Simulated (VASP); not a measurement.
The input files of a VASP run:

### INCAR
```
SYSTEM = La
PREC = Accurate
ENCUT = 400
EDIFF = 1E-6
NELM = 100
ALGO = Normal
LREAL = .FALSE.
LASPH = .TRUE.
ISMEAR = 1
SIGMA = 1.0
GGA = PE
LMAXMIX = 6
LWAVE = .FALSE.
LCHARG = .FALSE.
ISIF = 2
```

File POSCAR:
```
La
1
    1.8850000000    -3.2649160000     0.0000000000
    1.8850000000     3.2649160000     0.0000000000
    0.0000000000     0.0000000000    12.1600000000
La
4
Direct
  0.0000000000   0.0000000000   0.5000000000
  0.0000000000   0.0000000000   0.0000000000
  0.3333330000   0.6666670000   0.2500000000
  0.6666670000   0.3333330000   0.7500000000
```

KPOINTS:
```
Automatic mesh
0
Gamma
7 7 2
0 0 0
```

POTCAR, in this order: La (PBE.64 set). Program: vasp_std.

The resulting files:

standard output:
```
...
DAV:  11    -0.195966174783E+02   -0.11149E-03   -0.10465E-03  1600   0.254E-01    0.395E-02
DAV:  12    -0.195963026045E+02    0.31487E-03    0.25845E-03  1560   0.121E-01    0.285E-02
DAV:  13    -0.195959885288E+02    0.31408E-03    0.33491E-03  1296   0.559E-02    0.131E-02
DAV:  14    -0.195956887643E+02    0.29976E-03    0.30167E-03  1280   0.364E-02    0.540E-03
DAV:  15    -0.195954553240E+02    0.23344E-03    0.23457E-03  1080   0.251E-02    0.165E-03
DAV:  16    -0.195952890648E+02    0.16626E-03    0.16610E-03   768   0.212E-02    0.120E-03
DAV:  17    -0.195951667175E+02    0.12235E-03    0.12098E-03   848   0.195E-02    0.933E-04
DAV:  18    -0.195950705399E+02    0.96178E-04    0.96437E-04   656   0.208E-02    0.618E-04
DAV:  19    -0.195949834529E+02    0.87087E-04    0.86779E-04   608   0.828E-03    0.727E-04
DAV:  20    -0.195948979116E+02    0.85541E-04    0.85319E-04   608   0.111E-02    0.108E-03
DAV:  21    -0.195948098056E+02    0.88106E-04    0.86935E-04   584   0.566E-03    0.100E-03
DAV:  22    -0.195947221006E+02    0.87705E-04    0.87163E-04   578   0.746E-03    0.122E-03
DAV:  23    -0.195946359920E+02    0.86109E-04    0.85408E-04   554   0.338E-03    0.122E-03
DAV:  24    -0.195945588764E+02    0.77116E-04    0.76752E-04   542   0.522E-03    0.164E-03
DAV:  25    -0.195944929163E+02    0.65960E-04    0.65691E-04   542   0.212E-03    0.184E-03
DAV:  26    -0.195944379281E+02    0.54988E-04    0.54770E-04   536   0.367E-03    0.199E-03
DAV:  27    -0.195943934996E+02    0.44429E-04    0.44349E-04   536   0.206E-03    0.212E-03
DAV:  28    -0.195943583459E+02    0.35154E-04    0.35141E-04   530   0.301E-03    0.230E-03
DAV:  29    -0.195943309176E+02    0.27428E-04    0.27371E-04   530   0.194E-03    0.230E-03
DAV:  30    -0.195943101623E+02    0.20755E-04    0.20752E-04   530   0.274E-03    0.238E-03
DAV:  31    -0.195942942241E+02    0.15938E-04    0.15942E-04   530   0.186E-03    0.243E-03
DAV:  32    -0.195942817790E+02    0.12445E-04    0.12397E-04   524   0.249E-03    0.238E-03
DAV:  33    -0.195942720557E+02    0.97233E-05    0.96892E-05   524   0.230E-03    0.231E-03
DAV:  34    -0.195942644752E+02    0.75805E-05    0.76978E-05   522   0.281E-03    0.254E-03
DAV:  35    -0.195942582694E+02    0.62058E-05    0.62091E-05   518   0.146E-03    0.255E-03
DAV:  36    -0.195942531792E+02    0.50902E-05    0.51001E-05   518   0.212E-03    0.257E-03
DAV:  37    -0.195942489157E+02    0.42635E-05    0.42523E-05   512   0.143E-03    0.255E-03
DAV:  38    -0.195942453124E+02    0.36032E-05    0.36062E-05   512   0.184E-03    0.255E-03
DAV:  39    -0.195942422043E+02    0.31081E-05    0.31102E-05   512   0.135E-03    0.256E-03
DAV:  40    -0.195942394865E+02    0.27178E-05    0.27220E-05   512   0.169E-03    0.256E-03
DAV:  41    -0.195942370242E+02    0.24623E-05    0.24644E-05   512   0.130E-03    0.255E-03
DAV:  42    -0.195942346804E+02    0.23437E-05    0.21868E-05   512   0.246E-03    0.217E-03
DAV:  43    -0.195942327380E+02    0.19424E-05    0.19182E-05   512   0.210E-03    0.200E-03
DAV:  44    -0.195942310602E+02    0.16778E-05    0.17352E-05   512   0.215E-03    0.195E-03
DAV:  45    -0.195942293172E+02    0.17430E-05    0.15772E-05   506   0.269E-03    0.141E-03
DAV:  46    -0.195942279426E+02    0.13746E-05    0.14464E-05   500   0.310E-03    0.150E-03
DAV:  47    -0.195942266213E+02    0.13214E-05    0.13112E-05   500   0.143E-03    0.146E-03
DAV:  48    -0.195942254145E+02    0.12068E-05    0.12090E-05   500   0.185E-03    0.146E-03
DAV:  49    -0.195942242852E+02    0.11293E-05    0.11128E-05   494   0.122E-03    0.142E-03
DAV:  50    -0.195942232574E+02    0.10277E-05    0.10324E-05   494   0.149E-03    0.143E-03
DAV:  51    -0.195942221990E+02    0.10585E-05    0.95000E-06   494   0.189E-03    0.127E-03
DAV:  52    -0.195942213728E+02    0.82617E-06    0.88088E-06   494   0.188E-03

 -----------------------------------------------------------------------------
|                                                                             |
|               ----> ADVICE to this user running VASP <----                  |
|                                                                             |
|     Your highest band is occupied at some k-points! Unless you are          |
|     performing a calculation for an insulator or semiconductor, without     |
|     unoccupied bands, you have included TOO FEW BANDS!! Please increase     |
|     the parameter NBANDS in file INCAR to ensure that the highest band      |
|     is unoccupied at all k-points. It is always recommended to include      |
|     a few unoccupied bands to accelerate the convergence of                 |
|     molecular-dynamics runs (even for insulators or semiconductors),        |
|     since the presence of unoccupied bands improves wavefunction            |
|     prediction and helps to suppress 'band-crossings'.                      |
|                                                                             |
 -----------------------------------------------------------------------------

   1 F= -.19594221E+02 E0= -.19484869E+02  d E =-.328056E+00
```

**OUTCAR**
```
------------------------ aborting loop because EDIFF is reached ----------------------------------------
  FORCE on cell =-STRESS in cart. coord.  units (eV):
  Direction    XX          YY          ZZ          XY          YZ          ZX
  --------------------------------------------------------------------------------------
  Total        0.1001495      0.1001495      0.2788556      0.0000000      0.0000000      0.0000000
  in kB        1.0720432      1.0720434      2.9849906      0.0000000      0.0000000      0.0000000
  external PRESSURE =       1.7096924 kB  Pullay stress =       0.0000000 kB
  volume of cell :      149.67
      direct lattice vectors                 reciprocal lattice vectors
     1.885000000 -3.264916000  0.000000000     0.265251989 -0.153143297  0.000000000
     1.885000000  3.264916000  0.000000000     0.265251989  0.153143297  0.000000000
     0.000000000  0.000000000 12.160000000     0.000000000  0.000000000  0.082236842
 POSITION                                       TOTAL-FORCE (eV/Angst)
 -----------------------------------------------------------------------------------
      0.00000      0.00000      6.08000         0.000000      0.000000     -0.000000
      0.00000      0.00000      0.00000         0.000000      0.000000     -0.000000
      1.88500      1.08831      3.04000        -0.000000      0.000000      0.000000
      1.88500     -1.08831      9.12000         0.000000      0.000000      0.000000
 -----------------------------------------------------------------------------------
    total drift:                                0.000000      0.000000      0.000000
  FREE ENERGIE OF THE ION-ELECTRON SYSTEM (eV)
  ---------------------------------------------------
  free  energy   TOTEN  =       -19.5942213728 eV

  energy  without entropy=      -19.2661651597  energy(sigma->0) =      -19.48486930
```
(Selected blocks of OUTCAR.)

Q: Read the log: what went wrong, and how is it fixed?

A: The cause: SIGMA is far too large. The run ends without an error. Against the sound run, the energy per atom (σ→0) goes up by 0.023 eV/atom; the pressure rises by 0.43 GPa. To mend it, set SIGMA = 0.1.

The mended run (PBE GGA, plane waves, VASP's PBE PAW potentials (set 64)) converges, and its OSZICAR ends with
```
   1 F= -.19578910E+02 E0= -.19578555E+02  d E =-.106670E-02
```

The compound is La in the dhcp structure. The cell was not relaxed at this level. The warning about the occupied highest band comes from the wide smearing: with SIGMA = 0.1 and the same 26 bands it is gone.
